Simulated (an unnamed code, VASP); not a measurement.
# GaN in two plane-wave programs

Wanted: the spread between two codes on one cell, functional and k mesh. The structure shown is the end of the unnamed-code relaxation below.

Method: plane waves, with VASP 6.6.1 beside it; PBEsol, in the unnamed code.

**1. Set-up**

The structure is tetragonal, space group I-4m2 (No. 119). Conventional cell: a = 3.204 Å, b = 3.204 Å, c = 4.408 Å, α = 90.00°, β = 90.00°, γ = 90.00°. Ga has 4 N at 1.94 Å nearest. N has 4 Ga at 1.94 Å nearest. Farther neighbours and most contacts between anions are not listed.

**2. The unnamed code: relaxation, PBEsol**

The unnamed code runs on its PAW soft_1 files.

This run makes the geometry at which the two programs are then compared.

Contents of input.yaml:

```yaml
crystal:
  lattice:
    - [3.196610535, 0.0, 0.0]
    - [0.0, 3.196610535, 0.0]
    - [0.0, 0.0, 4.40823502]
  atoms:
    - { symbol: Ga, position: [0.0, 0.0, 0.0] }
    - { symbol: Ga, position: [0.5, 0.5, 0.5] }
    - { symbol: "N", position: [0.5, 1.0, 0.75] }
    - { symbol: "N", position: [0.0, 0.5, 0.25] }
kpoints:
  mp_grid: { grid: [9, 9, 6] }
scf:
  occupations: { method: fermi_dirac, width: 0.02 }
hamiltonian:
  xc: pbesol
  pseudopotentials: { kind: paw, paw: { folder: soft_1 }, xc_functional: pbe }
basis:
  ecutwfc: 600
output:
  forces: true
  stress: true
relax:
  f_tol: 0.005
  max_steps: 70
  cell: { stress_tol: 0.02, p_target: 0, fix: [c, alpha, beta, gamma] }
```

Run with:

```
$ dft run input.yaml --threads 4 --pin off --max-ram 10240MiB --backend cpu --events-out ev --progress --plain --runs-dir out
```

Numbers of over 12 decimals in the logs are rounded to 6 here.

What it wrote:

```text
Engine: dft, x86_64-unknown-linux-gnu
Pseudopotentials: kind: paw
Pseudopotential: Ga, paw, valence charge 13, recommended cutoff 420 eV (normal), soft_1/Ga.paw
Pseudopotential: N, paw, valence charge 5, recommended cutoff 420 eV (normal), soft_1/N.paw
Functional definition: PBEsol
  exchange = pbesol_x
  correlation = pbesol_c
Crystal: 4 atoms, lattice volume = 45.045 Å³
Basis set: ecut = 600 eV, 1505 PW (Γ), exchange–correlation on 54×54×72 points (8 copies of the dense FFT grid, shifted against one another)
Bands: 22, of which v1, the nominal top of the filled ones, is band 18 counted from 1 (17 counted from 0)
Symmetry: 16 space group operations
Space group: I-4m2 (ITA 119), of the structure as read, at distance tolerance 3.6e-5 Å
k-points: 60 of 486 (time reversal used)
Non-local potential: Ga, projectors of the file, l = 0: 2, l = 1: 2, l = 2: 3, l = 3: 1
Non-local potential: N, projectors of the file, l = 0: 2, l = 1: 2, l = 2: 1
PAW form: soft (Blöchl's): semilocal exchange-correlation on the pseudo side does not see the compensation charge
PAW frozen core: Ga, regenerated for the run's functional, and the local potential with it (the file was generated under x = pbe(κ = 0.804, μ = 0.219515), c = pbe(β = 0.066725))
PAW frozen core: N, regenerated for the run's functional, and the local potential with it (the file was generated under x = pbe(κ = 0.804, μ = 0.219515), c = pbe(β = 0.066725))
PAW one-centre angular grid: Ga, 590 points (default); XC on 64 Gauss nodes
PAW one-centre angular grid: N, 110 points (default); XC on 64 Gauss nodes
Initial density: superposition of atomic densities (chi_scale 0.1, normalization cell, long waves kept (reshape's long-wave potential 0.00 eV rms))
Initial wavefunctions: pseudopotential atomic-orbital guess
Functional: x = pbesol(κ = 0.804, μ = 0.123457), c = pbesol(β = 0.046)
SCF iter   1: F=—  HF=-8246.841344 eV  |F-HF|=—  |Δ(HF+E_count)|=         —  Δρ=1.05e-1  dr2=4.24e0  ethr=3.10e-3  ⟨swp⟩=4.8  Hψ=5386  notcnv=0
preconditioner: auto → none  [insulator: Δε(μ)=2.512 eV  Ē_g=16.855 eV  σ=0.020 eV  W_gap=1.00  n_scr=14 (ndim 8)  ℏωp=33.2 eV  f_vac=0.000  D(μ)=0.00/eV (n_scr^D=0)  ε∞_Penn≈4.9]
SCF iter   2: F=—  HF=-8245.738595 eV  |F-HF|=—  |Δ(HF+E_count)|=    1.10e0  Δρ=3.69e-2  dr2=3.32e-1  ethr=3.10e-3  ⟨swp⟩=2.4  Hψ=3093  notcnv=0
SCF iter   3: F=—  HF=-8245.678464 eV  |F-HF|=—  |Δ(HF+E_count)|=   6.01e-2  Δρ=1.11e-2  dr2=2.05e-2  ethr=9.22e-4  ⟨swp⟩=2.4  Hψ=2002  notcnv=0
SCF iter   4: F=—  HF=-8245.677837 eV  |F-HF|=—  |Δ(HF+E_count)|=   6.27e-4  Δρ=2.57e-3  dr2=2.06e-3  ethr=5.70e-5  ⟨swp⟩=2.0  Hψ=2624  notcnv=0
SCF iter   5: F=—  HF=-8245.675209 eV  |F-HF|=—  |Δ(HF+E_count)|=   2.63e-3  Δρ=2.70e-4  dr2=1.22e-5  ethr=5.73e-6  ⟨swp⟩=2.0  Hψ=2633  notcnv=0
SCF iter   6: F=—  HF=-8245.675203 eV  |F-HF|=—  |Δ(HF+E_count)|=   5.36e-6  Δρ=1.75e-5  dr2=8.48e-8  ethr=2.78e-10  ⟨swp⟩=3.5  Hψ=6435  notcnv=0
SCF iter   7: F=-8245.675203 eV  HF=-8245.675203 eV  |F-HF|=4.18e-10  |Δ(HF+E_count)|=   2.02e-7  Δρ=2.27e-6  dr2=1.16e-9  ethr=2.36e-10  ⟨swp⟩=4.0  Hψ=4795  notcnv=0
SCF 1 converged in 7 iterations: F = -8245.675203 eV  dr2 = 1.16e-9
  greatest PAW one-centre occupation: 0.995 electrons in one spin orbital (limit 2), on the Ga atom at site 1 (counted from 0), in its partial waves of l = 2
relax step   1: F+E_penalty+E_count = -8245.67520294 eV  Δ(F+E_penalty+E_count) = +0.000e0 eV  max|allowed force component| = 3.123e-17 eV/Å  Δτ_max = 0.0000 Å  P = +1.918 GPa  Ω = 45.045 Å³  fix = [c, alpha, beta, gamma]  reactions: c +3.850 GPa  (7 SCF iters, dr2 threshold 1.00e-7 eV, accepted)
[...]
relax step   2: F+E_penalty+E_count = -8245.67568624 eV  Δ(F+E_penalty+E_count) = -4.833e-4 eV  max|allowed force component| = 3.469e-17 eV/Å  Δτ_max = 0.0000 Å  P = +1.404 GPa  Ω = 45.162 Å³  energy of the carried Pulay correction = -8.279e-6 eV  fix = [c, alpha, beta, gamma]  reactions: c +3.434 GPa  (6 SCF iters, dr2 threshold 4.00e-7 eV, accepted)
[...]
relax step   3: F+E_penalty+E_count = -8245.67577973 eV  Δ(F+E_penalty+E_count) = -9.350e-5 eV  max|allowed force component| = 4.455e-17 eV/Å  Δτ_max = 0.0000 Å  P = +1.052 GPa  Ω = 45.244 Å³  energy of the carried Pulay correction = -1.399e-5 eV  fix = [c, alpha, beta, gamma]  reactions: c +3.151 GPa  (6 SCF iters, dr2 threshold 3.77e-7 eV, accepted)
[...]
relax step   4: F+E_penalty+E_count = -8245.67579417 eV  Δ(F+E_penalty+E_count) = -1.443e-5 eV  max|allowed force component| = 4.652e-17 eV/Å  Δτ_max = 0.0000 Å  P = +1.052 GPa  Ω = 45.244 Å³  fix = [c, alpha, beta, gamma]  reactions: c +3.151 GPa  stress off target by 2.97e-3 GPa on what of the cell is left free  SCF on the basis re-selected at this cell (its energy is not comparable with the rows above)  (8 SCF iters)
basis re-selected at this cell: Δ(F+E_penalty+E_count) = -1.443e-5 eV, ΔP = -0.000 GPa vs the last step (what re-selecting the basis moved, of the pressure what is left beyond the Pulay correction that the steps carried, after the strain that the cell walked since its last selection, with what the two solves' SCF thresholds leave and, on support functions, any second-order correction that the steps lacked; it is no m [...]
SCF converged after 8 iterations
Free energy (F): -8245.675794 eV
Harris-Foulkes:  -8245.675794 eV  (|F-HF|=1.82e-12)
Internal energy: -8245.675794 eV  (E = F + TS)
E sigma→0 (E₀):  -8245.675794 eV
Fermi energy:    10.586263 eV
--- Per-component energies (eV) ---
  E_band       = -11.165543
  E_kinetic    = 481.089511
  E_local      = -2810.013868  (includes V_loc(G=0)·N_el)
  E_nonlocal   = -106.964942
  E_hartree    = 1779.389807
  E_xc         = -242.773446
  E_vxc        = -261.503651  (∫ρ·V_xc dr)
  E_paw        = -4160.675867  (= ΣΔE_a)
  E_vpaw       = -872.552207  (= ΣTr[D̂ρ^β])
  E_aug_tail   = -0.000000  (compensation charges beyond the density's cutoff)
  E_ewald      = -3187.509145
  E_core_change = 1.782156  (= ΣΔE_core)
  E_smearing   = -0.000000  (= −TS)
  E_closure    = -0.000000  (closes the sum)
  Σ components = -8245.675794   (vs F -8245.675794, Δ=0.00e0)
--- Forces (eV/Å), atoms counted from 1 ---
  atom   1  Ga     0.00000000    -0.00000000     0.00000000
  atom   2  Ga     0.00000000    -0.00000000     0.00000000
  atom   3  N      0.00000000    -0.00000000     0.00000000
  atom   4  N      0.00000000    -0.00000000     0.00000000
  max |Σ_I F_I| component: 3.25e-16 eV/Å
--- Stress (GPa, compression-positive) ---
        0.002972       0.000000      -0.000000
        0.000000       0.002972       0.000000
       -0.000000       0.000000       3.150797
  P = ⅓ Tr σ = 1.0522 GPa (10.522 kbar)
--- Relaxed structure (3 steps of the walk, 3 accepted, 1 SCFs on fresh bases) ---
  F+E_penalty+E_count = -8245.67579417 eV   max|allowed force component| = 4.652e-17 eV/Å   (the final SCF, on the basis selected at the relaxed cell)
  cell:  # Å, volume = 45.2437 Å³
    - [3.203662, 0.0, 0]
    - [0.0, 3.203662, 0.0]
    - [0, 0.0, 4.40823502]
  atoms:
    - { symbol: Ga, position: [0, 0, 0] }
    - { symbol: Ga, position: [0.500000, 0.500000, 0.5] }
    - { symbol: N, position: [0.500000, 1.000000, 0.75] }
    - { symbol: N, position: [0, 0.500000, 0.25] }
```

Together with a second run for the bands (not shown), it took 8.7 s on 4 threads of AMD EPYC 9B14 (Zen 4), shared host.

**3. VASP: single point, PBEsol, pair 1**

The same cell, functional, mesh and smearing now go to VASP, with its own data sets.

Lines of VASP's logs that name or quote its potential files are left out.

Contents of INCAR:

```
SYSTEM = GaN
PREC = Accurate
ENCUT = 600
EDIFF = 1E-06
NELM = 120
ISMEAR = -1
SIGMA = 0.02
LREAL = .FALSE.
ALGO = Normal
GGA = PS
NBANDS = 24
LORBIT = 11
LWAVE = .FALSE.
LCHARG = .FALSE.
ISIF = 2
LASPH = .TRUE.
GGA_COMPAT = .FALSE.
EFERMI = MIDGAP
KPAR = 2
```

Contents of POSCAR:

```
GaN
1.0
    3.2036618340      0.0000000000      0.0000000000
    0.0000000000      3.2036618340      0.0000000000
    0.0000000000      0.0000000000      4.4082350200
Ga N
2 2
Direct
    0.0000000000      0.0000000000      0.0000000000
    0.5000000000      0.5000000000      0.5000000000
    0.5000000000      0.0000000000      0.7500000000
    0.0000000000      0.5000000000      0.2500000000
```

Contents of KPOINTS:

```
Automatic mesh
0
Gamma
9 9 6
0 0 0
```

Potentials, in the order of the species: Ga_d and N (PBE family, release 64).

Run with:

```
$ mpirun -np 2 vasp_std
```

What it wrote:

```text
[banner, memory and clock lines left out]
running    2 mpi-ranks, on    1 nodes
 distrk:  each k-point on    1 cores,    2 groups
 distr:  one band on    1 cores,    1 groups

 POSCAR found type information on POSCAR GaN
 POSCAR found :  2 types and       4 ions
|                                                                             |
|               ----> ADVICE to this user running VASP <----                  |
|                                                                             |
|     You enforced a specific xc type in the INCAR file but a different       |
|     [... a line on the potential file left out ...]
|     I HOPE YOU KNOW WHAT YOU ARE DOING!                                     |
|                                                                             |

 LDA part: xc-table for (Slater+PW92), standard interpolation
 POSCAR, INCAR and KPOINTS ok, starting setup
 FFT: planning ... GRIDC
 FFT: planning ... GRID_SOFT
 FFT: planning ... GRID
 WAVECAR not read
 entering main loop
       N       E                     dE             d eps       ncg     rms          rms(c)
DAV:   1     0.273919483977E+03    0.27392E+03   -0.20079E+04  3192   0.300E+03
DAV:   2     0.357459155739E+01   -0.27034E+03   -0.25931E+03  3176   0.526E+02
DAV:   3    -0.288202745055E+02   -0.32395E+02   -0.32036E+02  3432   0.148E+02
DAV:   4    -0.298758520203E+02   -0.10556E+01   -0.10536E+01  3816   0.294E+01
DAV:   5    -0.298922352316E+02   -0.16383E-01   -0.16379E-01  3472   0.321E+00    0.102E+01
DAV:   6    -0.262052327633E+02    0.36870E+01   -0.10769E+01  4968   0.533E+01    0.299E+00
DAV:   7    -0.262842178178E+02   -0.78985E-01   -0.15169E+00  3000   0.983E+00    0.263E+00
DAV:   8    -0.262641146374E+02    0.20103E-01   -0.25298E-01  5048   0.693E+00    0.105E+00
DAV:   9    -0.262388834012E+02    0.25231E-01   -0.99236E-02  4856   0.527E+00    0.299E-01
DAV:  10    -0.262397207412E+02   -0.83734E-03   -0.57017E-03  3360   0.724E-01    0.107E-01
DAV:  11    -0.262395795557E+02    0.14119E-03   -0.91163E-04  4384   0.565E-01    0.195E-02
DAV:  12    -0.262395897043E+02   -0.10149E-04   -0.10832E-04  3168   0.781E-02    0.186E-02
DAV:  13    -0.262395893565E+02    0.34785E-06   -0.17530E-05  3728   0.703E-02    0.146E-02
DAV:  14    -0.262395885999E+02    0.75658E-06   -0.40210E-06  3400   0.259E-02
   1 F= -.26239589E+02 E0= -.26239589E+02  d E =-.227659E-20
```

Hardware: 2 MPI ranks of Intel Xeon Platinum 8259CL at 2.50GHz (Skylake/Cascade Lake), shared host.

From OUTCAR (step 3):

```text
ion  position               nearest neighbor table
   1  0.000  0.000  0.000-   3 1.94   4 1.94   4 1.94   3 1.94
   2  0.500  0.500  0.500-   3 1.94   4 1.94   3 1.94   4 1.94
   3  0.500  0.000  0.750-   1 1.94   2 1.94   2 1.94   1 1.94
   4  0.000  0.500  0.250-   1 1.94   2 1.94   1 1.94   2 1.94

  LATTYP: Found a simple tetragonal cell.
 ALAT       =     3.2036618340
 C/A-ratio  =     1.3759988564

 Subroutine GETGRP returns: Found  8 space group operations
 (whereof  8 operations were pure point group operations)

The static configuration has the point symmetry D_2d.

 Found     60 irreducible k-points:

   k-points           NKPTS =     60   k-points in BZ     NKDIM =     60   number of bands    NBANDS=     24

   dimension x,y,z NGX =    28 NGY =   28 NGZ =   36
   dimension x,y,z NGXF=    56 NGYF=   56 NGZF=   72

   ENCUT  =  600.0 eV  44.10 Ry    6.64 a.u.   6.40  6.40  8.80*2*pi/ulx,y,z

   NELECT =      36.0000    total number of electrons

 k-points in reciprocal lattice and weights: Automatic mesh
   0.00000000  0.00000000  0.00000000       0.002
   0.11111111  0.00000000  0.00000000       0.008
   0.22222222  0.00000000  0.00000000       0.008
   0.33333333  0.00000000  0.00000000       0.008
   0.44444444  0.00000000  0.00000000       0.008
   0.11111111  0.11111111  0.00000000       0.008
   0.22222222  0.11111111  0.00000000       0.016
   0.33333333  0.11111111  0.00000000       0.016
   0.44444444  0.11111111  0.00000000       0.016
[...]
0.44444444  0.33333333  0.50000000       0.016
   0.44444444  0.44444444  0.50000000       0.008

 average (electrostatic) potential at core
       1 -63.2133       2 -63.2133       3 -62.0596       4 -62.0596

 E-fermi :   6.1960

 k-point     1 :       0.0000    0.0000    0.0000
  band No.  band energies     occupation
    ...
     14       2.3629      2.00000
     15       2.3629      2.00000
     16       5.2361      2.00000
     17       5.2361      2.00000
     18       5.3588      2.00000
     19       7.0332      0.00000
     20       8.3924      0.00000
     21      11.6059      0.00000
     22      15.5091      0.00000
     23      15.5830      0.00000
    ...

 k-point     2 :       0.1111    0.0000    0.0000
  band No.  band energies     occupation
    ...
     14       1.8499      2.00000
     15       2.4774      2.00000
     16       4.3599      2.00000
     17       5.1417      2.00000
     18       5.1939      2.00000
     19       7.7811      0.00000
     20       8.8701      0.00000
     21      12.0027      0.00000
     22      15.1712      0.00000
     23      15.6784      0.00000
    ...

 k-point     3 :       0.2222    0.0000    0.0000
  band No.  band energies     occupation
    ...
     14       1.0401      2.00000
     15       2.8020      2.00000
     16       2.9332      2.00000
     17       4.5129      2.00000
     18       5.0525      2.00000
     19       8.9196      0.00000
     20       9.7707      0.00000
     21      12.8529      0.00000
     22      14.4961      0.00000
     23      15.7040      0.00000
    ...

  Total       -0.1120212     -0.1120212      0.7851555      0.0000000      0.0000000      0.0000000
  in kB       -3.9669133     -3.9669133     27.8040570      0.0000000      0.0000000      0.0000000
  external PRESSURE =       6.6234101 kB  Pullay stress =       0.0000000 kB

  energy-cutoff  :      600.00
  volume of cell :       45.24
      direct lattice vectors                 reciprocal lattice vectors
     3.203661834  0.000000000  0.000000000     0.312142808  0.000000000  0.000000000
     0.000000000  3.203661834  0.000000000     0.000000000  0.312142808  0.000000000
     0.000000000  0.000000000  4.408235020     0.000000000  0.000000000  0.226848159

 POSITION                                       TOTAL-FORCE (eV/Angst)
 -----------------------------------------------------------------------------------
      0.00000      0.00000      0.00000        -0.000000      0.000000     -0.000000
      1.60183      1.60183      2.20412         0.000000     -0.000000      0.000000
      1.60183      0.00000      3.30618        -0.000000      0.000000     -0.000000
      0.00000      1.60183      1.10206        -0.000000      0.000000     -0.000000
 -----------------------------------------------------------------------------------
    total drift:                                0.000000      0.000000      0.000000

  FREE ENERGIE OF THE ION-ELECTRON SYSTEM (eV)
  ---------------------------------------------------
  free  energy   TOTEN  =       -26.2395885999 eV

  energy  without entropy=      -26.2395885999  energy(sigma->0) =      -26.23958860

 total charge
# of ion       s       p       d       tot
------------------------------------------
    1        0.794   0.917  10.186  11.897
    2        0.794   0.917  10.186  11.897
    3        1.215   2.503   0.000   3.718
    4        1.215   2.503   0.000   3.718
--------------------------------------------------
tot          4.017   6.841  20.371  31.230

[... 3 further parts left out ...]
```

The run ends at a pressure of 0.66 GPa.

**4. Differences**

Known differences besides the potentials themselves: the unnamed code makes its cores anew for this functional, VASP keeps those of its PBE data sets; the unnamed code's pressure holds a Pulay correction, VASP's none. Total energies have different zeros and are not compared.

The two programs side by side:

```tsv
quantity	unnamed code	VASP	difference
pressure (GPa)	1.05	0.66	+0.39
gap on the k mesh (eV)	1.659	1.674	-0.015
```

A gap on the mesh is an upper bound, since the band edges may lie between its points.

**5. The unnamed code: relaxation, PBEsol**

This run makes the geometry at which the two programs are then compared. The cell compared in this pair holds 45.11 Å³, against 45.24 Å³ for the pair before.

The structure compared here is the end of the unnamed-code relaxation.

input.yaml, as its differences from that of step 2:

```diff
@@ -2,5 +2,5 @@
   lattice:
-    - [3.196610535, 0.0, 0.0]
-    - [0.0, 3.196610535, 0.0]
-    - [0.0, 0.0, 4.40823502]
+    - [3.2045623025, 0.0, 0.0]
+    - [0.0, 3.2045623025, 0.0]
+    - [0.0, 0.0, 4.36325303]
   atoms:
@@ -11,3 +11,3 @@
 kpoints:
-  mp_grid: { grid: [9, 9, 6] }
+  mp_grid: { grid: [9, 9, 7] }
 scf:
```

Run with:

```
$ dft run input.yaml --threads 4 --pin off --max-ram 10240MiB --backend cpu --events-out ev --progress --plain --runs-dir out
```

What it wrote:

```text
[...]
Crystal: 4 atoms, lattice volume = 44.807 Å³
Basis set: ecut = 600 eV, 1505 PW (Γ), exchange–correlation on 54×54×72 points (8 copies of the dense FFT grid, shifted against one another)
Bands: 22, of which v1, the nominal top of the filled ones, is band 18 counted from 1 (17 counted from 0)
Symmetry: 16 space group operations
[...]
k-points: 60 of 567 (time reversal used)
[...]
P = ⅓ Tr σ = 1.5347 GPa (15.347 kbar)
--- Relaxed structure (3 steps of the walk, 3 accepted, 1 SCFs on fresh bases) ---
[...]
cell:  # Å, volume = 45.1148 Å³
    - [3.215541, 0, 0]
    - [0, 3.215541, 0]
    - [0, 0, 4.36325303]
  atoms:
    - { symbol: Ga, position: [0, 0, 0] }
    - { symbol: Ga, position: [0.500000, 0.500000, 0.5] }
    - { symbol: N, position: [0.500000, 1.000000, 0.750000] }
    - { symbol: N, position: [0, 0.500000, 0.25] }
[key lines of the parts left out:]
SCF converged after 8 iterations
Free energy (F): -8245.664614 eV
Fermi energy:    10.657360 eV
```

Together with a second run for the bands (not shown), it took 8.4 s on 4 threads of AMD EPYC 9B14 (Zen 4), shared host.

[end of part 1 of 2]

[Lines on the potential files, build, host, timing and source positions are cut from VASP's logs without a mark.]

[Logs are printed without paths, hosts, clocks, repeated set-up lines and the standing remarks that a program may print on its own settings, such as how far it seeks lower states.]

[Hosts, paths, dates, database ids (printed as entryN), source tags and the programs' standing remarks are cut or masked in the printed files.]

[VASP runs that did not converge can be left out without a line of their own.]
